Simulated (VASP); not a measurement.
Input:

```xyz
12
Lattice="3.5503 0.0000 0.0000 -1.7752 3.0747 0.0000 0.0000 0.0000 26.4210" Properties=species:S:1:pos:R:3 pbc="T T T"
O      0.0000     2.0498     8.1375
O      0.0000     0.0000    11.0364
O      1.7752     1.0249     9.5869
O      1.7752     1.0249    13.9352
O      0.0000     2.0498    12.4858
O      0.0000     2.0498    16.8341
O      0.0000     0.0000    15.3846
O      1.7752     1.0249    18.2835
Hf     0.0000     0.0000     8.8622
Hf     1.7752     1.0249    11.7611
Hf     0.0000     2.0498    14.6599
Hf     0.0000     0.0000    17.5588
```

These are PBEsol GGA, VASP's PBE PAW potentials (set 64) (plane waves; VASP 6.6.1) values and carry that method's errors. Numerical set-up: PREC = Normal, EDIFF = 1E-5, 450 eV cut-off, 7×7×1 Γ-centred mesh, Gaussian smearing of 0.050 eV, potentials O Hf_pv.

The lattice is held fixed and only the ions move. The pressure is an average over slab and vacuum, and carries a Pulay error at this cut-off.

Question: The ions are relaxed. Give the cell that the relaxation ends in.

Answer: 
```xyz
12
Lattice="3.5503 0.0000 0.0000 -1.7752 3.0747 0.0000 0.0000 0.0000 26.4210" Properties=species:S:1:pos:R:3 pbc="T T T"
O      0.0000     2.0498     8.1118
O      0.0000     0.0000    11.0142
O      1.7752     1.0249     9.6210
O      1.7752     1.0249    13.9471
O      0.0000     2.0498    12.4739
O      0.0000     2.0498    16.8001
O      0.0000     0.0000    15.4068
O      1.7752     1.0249    18.3092
Hf     0.0000     0.0000     8.8961
Hf     1.7752     1.0249    11.7484
Hf     0.0000     2.0498    14.6726
Hf     0.0000     0.0000    17.5250
```

Question: How much energy does the relaxation gain?

Answer: The energy (σ→0) changes by -6.6 meV/atom, in 8 ionic steps.

```tsv
step	E(σ→0) (eV)	max force (eV/Å)	pressure (GPa)	volume (Å³)
1	-125.0859	1.024	-3.82	288.42
2	-125.1417	0.728	-3.66	288.42
3	-125.1527	0.442	-3.72	288.42
4	-125.1633	0.204	-3.78	288.42
5	-125.1635	0.170	-3.77	288.42
6	-125.1643	0.137	-3.77	288.42
7	-125.1649	0.032	-3.77	288.42
8	-125.1650	0.024	-3.75	288.42
```

The cell is a thin slab with vacuum, built from HfO2 (fluorite, the high-temperature cubic form, which is unstable at 0 K; the monoclinic form is the stable one): (111) face.
